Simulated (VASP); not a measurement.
# LuSe (Immm) in VASP: notebook

Runs on LuSe. Level: PBEsol. Tasks: single point.

All numbers are computed with VASP 6.6.1; they aren't measurements. Logs are shortened: lines on timing, memory, paths and dates and some standing lists are left out, and cuts for length are marked.

## 1. The cell of the first run

The structure is orthorhombic, space group Immm (No. 71). Conventional cell: a = 3.827 Å, b = 4.102 Å, c = 5.552 Å, α = 90.00°, β = 90.00°, γ = 90.00°. Within 4.2 Å of Lu (site symmetry mmm) lie 6 Se at 2.78 to 2.81 Å and 12 Lu at 3.83 to 4.10 Å. Se (site symmetry mmm) has 6 Lu at 2.78 to 2.81 Å and 12 Se at 3.83 to 4.10 Å within 4.2 Å.

## 2. Single point, PBEsol

INCAR reads:

```
SYSTEM = LuSe
PREC = Accurate
ENCUT = 520
EDIFF = 1E-7
ISMEAR = 0
SIGMA = 0.15
LREAL = .FALSE.
LASPH = .TRUE.
NELM = 100
ALGO = Normal
ISIF = 2
LWAVE = .FALSE.
LCHARG = .FALSE.
GGA = PS
NBANDS = 22
```

KPOINTS reads:

```
Automatic mesh
0
G
  14 14 14
  0 0 0
```

POSCAR reads:

```
LuSe
1.0
   -0.0971521789      2.8035343055      2.7757765401
    2.8035343055     -0.0971521789      2.7757765401
    2.7063821266      2.7063821266      0.0000000000
Lu Se
1 1
Direct
    0.5000000000      0.5000000000      0.5000000000
    0.0000000000      0.0000000000      0.0000000000
```

Potentials or basis: VASP PAW PBE potentials, release 64 (Lu, Se).

The run is started by

```console
cat potpaw_PBE.64/Lu/POTCAR potpaw_PBE.64/Se/POTCAR > POTCAR
mpirun -np 1 vasp_std > vasp.out
```

OUTCAR:

```text
SYSTEM = LuSe
   PREC = Accurate
   ENCUT = 520
   EDIFF = 1E-7
   ISMEAR = 0
   LREAL = .FALSE.
   LASPH = .TRUE.
   NELM = 100
   ISIF = 2
   GGA = PS

 ion  position               nearest neighbor table
   1  0.500  0.500  0.500-   2 2.78   2 2.78   2 2.81   2 2.81   2 2.81   2 2.81
   2  0.000  0.000  0.000-   1 2.78   1 2.78   1 2.81   1 2.81   1 2.81   1 2.81

  LATTYP: Found a body centered orthorhombic cell.
 ALAT       =     3.8274023084
 B/A-ratio  =     1.0717948718
 C/A-ratio  =     1.4504754486

  Lattice vectors:

 A1 = (   0.0971521789,  -2.8035343055,  -2.7757765401)
 A2 = (  -0.0971521789,   2.8035343055,  -2.7757765401)
 A3 = (   2.8035343055,  -0.0971521789,   2.7757765401)

Analysis of symmetry for initial positions (statically):
=====================================================================
 Subroutine PRICEL returns:
 Original cell was already a primitive cell.

 Routine SETGRP: Setting up the symmetry group for a
 body centered orthorhombic supercell.

 Subroutine GETGRP returns: Found  8 space group operations
 (whereof  8 operations were pure point group operations)
 out of a pool of  8 trial point group operations.

The static configuration has the point symmetry D_2h.

Analysis of symmetry for dynamics (positions and initial velocities):
=====================================================================
 Subroutine PRICEL returns:
 Original cell was already a primitive cell.

 Routine SETGRP: Setting up the symmetry group for a
 body centered orthorhombic supercell.

 Subroutine GETGRP returns: Found  8 space group operations
 (whereof  8 operations were pure point group operations)
 out of a pool of  8 trial point group operations.

The dynamic configuration has the point symmetry D_2h.

 Subroutine INISYM returns: Found  8 space group operations
 (whereof  8 operations are pure point group operations),
 and found     1 'primitive' translations

----------------------------------------------------------------------------------------

                                     Primitive cell

  volume of cell :      43.5817

  direct lattice vectors                    reciprocal lattice vectors
    -0.097152179  2.803534305  2.775776540    -0.172372989  0.172372989  0.180129774
     2.803534305 -0.097152179  2.775776540     0.172372989 -0.172372989  0.180129774
     2.706382127  2.706382127  0.000000000     0.184748486  0.184748486 -0.180129774

  length of vectors
     3.946413378  3.946413378  3.827402308     0.303103332  0.303103332  0.317349557

  position of ions in fractional coordinates (direct lattice)
     0.500000000  0.500000000  0.500000000
     0.000000000  0.000000000  0.000000000

  ion indices of the primitive-cell ions
   primitive index   ion index
                 1           1
                 2           2

----------------------------------------------------------------------------------------

 KPOINTS: Automatic mesh

Automatic generation of k-mesh.
 Grid dimensions read from file:
 generate k-points for:   14   14   14

 Generating k-lattice:

  Cartesian coordinates                     Fractional coordinates (reciprocal lattice)
    -0.012312356  0.012312356  0.012866412     0.071428571  0.000000000  0.000000000
     0.012312356 -0.012312356  0.012866412     0.000000000  0.071428571  0.000000000
     0.013196320  0.013196320 -0.012866412    -0.000000000 -0.000000000  0.071428571

  Length of vectors
     0.021650238  0.021650238  0.022667826

  Shift w.r.t. Gamma in fractional coordinates (k-lattice)
     0.000000000  0.000000000  0.000000000

 Subroutine IBZKPT returns following result:
 ===========================================

 Found    428 irreducible k-points:

 Following reciprocal coordinates:
            Coordinates               Weight
  0.000000  0.000000  0.000000      1.000000
  0.071429  0.000000  0.000000      4.000000
  0.142857  0.000000  0.000000      4.000000
  0.214286  0.000000  0.000000      4.000000
  0.285714  0.000000  0.000000      4.000000
  0.357143  0.000000  0.000000      4.000000
[... 16 lines left out ...]
  0.214286  0.142857  0.000000      4.000000
  0.285714  0.142857  0.000000      4.000000
 [... further k-points ...]
   k-points           NKPTS =    428   k-points in BZ     NKDIM =    428   number of bands    NBANDS=     22
   number of dos      NEDOS =    301   number of ions     NIONS =      2
   total plane-waves  NPLWV =  25200
   dimension x,y,z NGX =    30 NGY =   30 NGZ =   28
   dimension x,y,z NGXF=    60 NGYF=   60 NGZF=   56
   ions per type =               1   1
   NGX,Y,Z   is equivalent  to a cutoff of  12.64, 12.64, 12.16 a.u.
   NGXF,Y,Z  is equivalent  to a cutoff of  25.28, 25.28, 24.32 a.u.
 SYSTEM =  LuSe
   PREC   = accura    normal or accurate (medium, high low for compatibility)
   ISTART =      0    job   : 0-new  1-cont  2-samecut
   ICHARG =      2    charge: 1-file 2-atom 10-const
   ISPIN  =      1    spin polarized calculation?
   LNONCOLLINEAR =      F non collinear calculations
   LSORBIT =      F    spin-orbit coupling
   LASPH  =      T    aspherical Exc in radial PAW
   ENCUT  =  520.0 eV  38.22 Ry    6.18 a.u.   7.34  7.34  7.12*2*pi/ulx,y,z
   NELM   =    100;   NELMIN=  2; NELMDL= -5     # of ELM steps
   EDIFF  = 0.1E-06   stopping-criterion for ELM
   LREAL  =      F    real-space projection
   EDIFFG = 0.1E-05   stopping-criterion for IOM
   NSW    =      0    number of steps for IOM
   IBRION =     -1    ionic relax: 0-MD 1-quasi-New 2-CG
   NFREE  =      0    steps in history (QN), initial steepest desc. (CG)
   ISIF   =      2    stress and relaxation
   ISYM   =      2    0-nonsym 1-usesym 2-fastsym
   POTIM  = 0.5000    time-step for ionic-motion
   TEBEG  =    0.0;   TEEND  =   0.0 temperature during run
   PSTRESS=    0.0 pullay stress
   NELECT =      31.0000    total number of electrons
   NUPDOWN=      -1.0000    fix difference up-down
   EMIN   =  10.00;   EMAX   =-10.00  energy-range for DOS
   EFERMI =   0.00;   METHOD = LEGACY
   ISMEAR =     0;   SIGMA  =   0.15  broadening in eV -4-tet -1-fermi 0-gaus
   EFERMI_NEDOS =   21; number of points for ismear=-14 and -15
   IALGO  =     38    algorithm
   IMIX   =      4    mixing-type and parameters
     AMIX     =   0.40;   BMIX     =  1.00
     AMIX_MAG =   1.60;   BMIX_MAG =  1.00
  volume/ion in A,a.u.               =      21.79       147.05
  Fermi-wavevector in a.u.,A,eV,Ry     =   1.461371  2.761591 29.056687  2.135606
  Thomas-Fermi vector in A             =   2.577711
   LORBIT       =      0    0 simple, 1 ext, 2 COOP (PROOUT), +10 PAW based schemes
   GGA     = PS    functional components
   LHFCALC =     F    Hartree Fock is set to
   AEXX    =    0.0000 exact exchange contribution
   IVDW    =     0    specifies the selected vdW correction
   LEPSILON=     F    determine dielectric tensor
   LRPA    =     F    only Hartree local field effects (RPA)
 non-spin polarized calculation
 Gauss-broadening in eV      SIGMA  =   0.15
  energy-cutoff  :      520.00
  volume of cell :       43.58
 maximum number of plane-waves:      1190
 NGX is ok and might be reduce to    30
   NGX = 15   NGY = 15   NGZ = 15

 number of electron      31.0000004 magnetization

 Free energy of the ion-electron system (eV)
  ---------------------------------------------------
  ext. energy  EPLUGINS =         0.00000000
  ---------------------------------------------------
  free energy    TOTEN  =       -12.02670664 eV

  energy without entropy =      -12.01612088  energy(sigma->0) =      -12.02141376

 E-fermi :   5.6674     XC(G=0): -11.2212

 val. band max:        5.6554255977   @ k =  -0.1429  -0.0000   0.0714
 cond. band min:       5.6676166359   @ k =  -0.3571  -0.4286   0.2857
 fundamental gap:      0.0121910381
 Fermi energy:         5.6674071874

 k-point     1 :       0.0000    0.0000    0.0000
  band No.  band energies     occupation
      1     -51.6443      2.00000
      2     -22.3328      2.00000
      3     -22.3103      2.00000
      4     -22.2813      2.00000
      5     -10.1303      2.00000
      6      -0.5347      2.00000
[... 14 lines left out ...]
     21       6.4312      0.00000
     22      12.2329      0.00000

 k-point     2 :       0.0714    0.0000    0.0000
  band No.  band energies     occupation
      1     -51.6441      2.00000
      2     -22.3392      2.00000
      3     -22.3134      2.00000
      4     -22.2822      2.00000
      5     -10.0785      2.00000
      6      -0.5428      2.00000
[... 14 lines left out ...]
     21       6.7027      0.00000
     22      12.4383      0.00000

 k-point     3 :       0.1429    0.0000    0.0000
  band No.  band energies     occupation
      1     -51.6435      2.00000
      2     -22.3617      2.00000
      3     -22.3173      2.00000
      4     -22.2845      2.00000
      5      -9.9295      2.00000
      6      -0.5800      2.00000
[... 14 lines left out ...]
     21       7.4939      0.00000
     22      12.9766      0.00000

 k-point     4 :       0.2143    0.0000    0.0000
  band No.  band energies     occupation
      1     -51.6426      2.00000
      2     -22.3971      2.00000
      3     -22.3196      2.00000
      4     -22.2879      2.00000
      5      -9.7032      2.00000
      6      -0.6879      2.00000
[... 14 lines left out ...]
     21       8.5818      0.00000
     22      13.2750      0.00000

 k-point     5 :       0.2857    0.0000    0.0000
  band No.  band energies     occupation
      1     -51.6417      2.00000
      2     -22.4369      2.00000
      3     -22.3212      2.00000
      4     -22.2916      2.00000
      5      -9.4333      2.00000
      6      -1.0161      2.00000
[... 417 lines left out ...]
 k-point    22 :       0.1429    0.1429    0.0000
  band No.  band energies     occupation
      1     -51.6430      2.00000
      2     -22.3454      2.00000
      3     -22.3438      2.00000
      4     -22.2916      2.00000
      5      -9.8626      2.00000
      6      -0.5737      2.00000
[... 14 lines left out ...]
     21       9.2562      0.00000
     22      13.4046      0.00000

 k-point    23 :       0.2143    0.1429    0.0000
  band No.  band energies     occupation
      1     -51.6423      2.00000
      2     -22.3759      2.00000
      3     -22.3402      2.00000
      4     -22.2965      2.00000
      5      -9.7095      2.00000
      6      -0.6347      2.00000
[... 14 lines left out ...]
     21      10.3225      0.00000
     22      13.8659      0.00000

 k-point    24 :       0.2857    0.1429    0.0000
  band No.  band energies     occupation
      1     -51.6414      2.00000
      2     -22.4127      2.00000
      3     -22.3383      2.00000
      4     -22.3011      2.00000
      5      -9.5036      2.00000
      6      -0.8110      2.00000
[... 14 lines left out ...]
     21      11.1135      0.00000
     22      13.2328      0.00000

 [... further k-points ...]
[... 5 lines left out ...]
  --------------------------------------------------------------------------------------
  -------------------------------------------------------------------------------------
  Total       -0.4728564     -0.4728564      0.0248102      0.1959895      0.0000000      0.0000000
  in kB      -17.3834298    -17.3834298      0.9120868      7.2050814      0.0000000      0.0000000
  external PRESSURE =     -11.2849243 kB  Pullay stress =       0.0000000 kB

 VOLUME and BASIS-vectors are now :
 -----------------------------------------------------------------------------
  energy-cutoff  :      520.00
  volume of cell :       43.58
      direct lattice vectors                 reciprocal lattice vectors
    -0.097152179  2.803534305  2.775776540    -0.172372989  0.172372989  0.180129774
     2.803534305 -0.097152179  2.775776540     0.172372989 -0.172372989  0.180129774
     2.706382127  2.706382127  0.000000000     0.184748486  0.184748486 -0.180129774

 POSITION                                       TOTAL-FORCE (eV/Angst)
 -----------------------------------------------------------------------------------
      2.70638      2.70638      2.77578         0.000000      0.000000      0.000000
      0.00000      0.00000      0.00000        -0.000000     -0.000000      0.000000
 -----------------------------------------------------------------------------------
    total drift:                                0.000000     -0.000000      0.000000

  FREE ENERGIE OF THE ION-ELECTRON SYSTEM (eV)
  ---------------------------------------------------
  free  energy   TOTEN  =       -12.0267066356 eV

  energy  without entropy=      -12.0161208822  energy(sigma->0) =      -12.02141376
```

Wall time 5.4 min (1 thread of AMD EPYC 7R43 (Zen 3), shared host); peak memory 0.49 GiB.

What came out:

| Quantity | Value |
| --- | --- |
| Free energy | -12.0267 eV |
| Pressure | -1.1 GPa |
| Band gap on the k mesh | zero (an odd number of electrons rules out a gap without spin polarisation) |

Stress tensor (GPa, compression positive):
```
-1.74  0.72  0.00
 0.72 -1.74  0.00
 0.00  0.00  0.09
```

Caveat: the PAW data sets were made with another functional, which shifts forces and pressure a little; spin-orbit coupling is left out, which moves the levels of the heavy elements.

## 3. Single point, PBEsol

This run uses another cell than the first one, of 22.15 Å³/atom.

INCAR reads:

```
PREC = Accurate
ENCUT = 520
EDIFF = 1E-7
ISMEAR = 0
SIGMA = 0.15
LREAL = False
LASPH = True
NELM = 100
ALGO = Normal
ISIF = 2
LWAVE = False
LCHARG = False
GGA = PS
NBANDS = 22
```

KPOINTS reads:

```
Automatic mesh
0
Gamma
  14 14 14
```

POSCAR reads:

```
LuSe
1.0
   -0.1943043578      2.8312920709      2.7757765401
    2.8312920709     -0.1943043578      2.7757765401
    2.6369877131      2.6369877131      0.0000000000
Lu Se
1 1
Direct
    0.5000000000      0.5000000000      0.5000000000
    0.0000000000      0.0000000000      0.0000000000
```

Potentials or basis: VASP PAW PBE potentials, release 64 (Lu, Se).

The run is started by

```console
cat potpaw_PBE.64/Lu/POTCAR potpaw_PBE.64/Se/POTCAR > POTCAR
mpirun -np 1 vasp_std > vasp.out
```

Wall time 6.6 min (1 thread of AMD EPYC 7R43 (Zen 3), shared host); peak memory 0.5 GiB.

It converged, with:

- Free energy: -11.9906 eV
- Pressure: -2.2 GPa
- Band gap on the k mesh: zero (an odd number of electrons rules out a gap without spin polarisation)

Stress tensor (GPa, compression positive):
```
-3.15  2.09  0.00
 2.09 -3.15  0.00
 0.00  0.00 -0.39
```

Levels at points of the mesh, in eV from the Fermi level:
```tsv
k point	band 13	band 14	band 15	band 16	band 17	band 18
(0.00, 0.00, 0.00)	-3.18	-2.88	-2.42	-0.82	-0.68	0.59
(0.50, 0.00, 0.00)	-6.00	-4.99	-4.30	1.48	1.92	2.90
(0.50, 0.50, 0.00)	-5.88	-4.53	-3.37	-2.30	1.14	2.21
(0.00, 0.00, 0.50)	-6.00	-5.46	-5.02	1.39	2.28	2.55
(0.50, 0.00, 0.50)	-5.92	-3.91	-3.89	-2.23	0.83	1.88
```

Caveat: the PAW data sets were made with another functional, which shifts forces and pressure a little; spin-orbit coupling is left out, which moves the levels of the heavy elements.

(Part 1 of 2 ends here.)
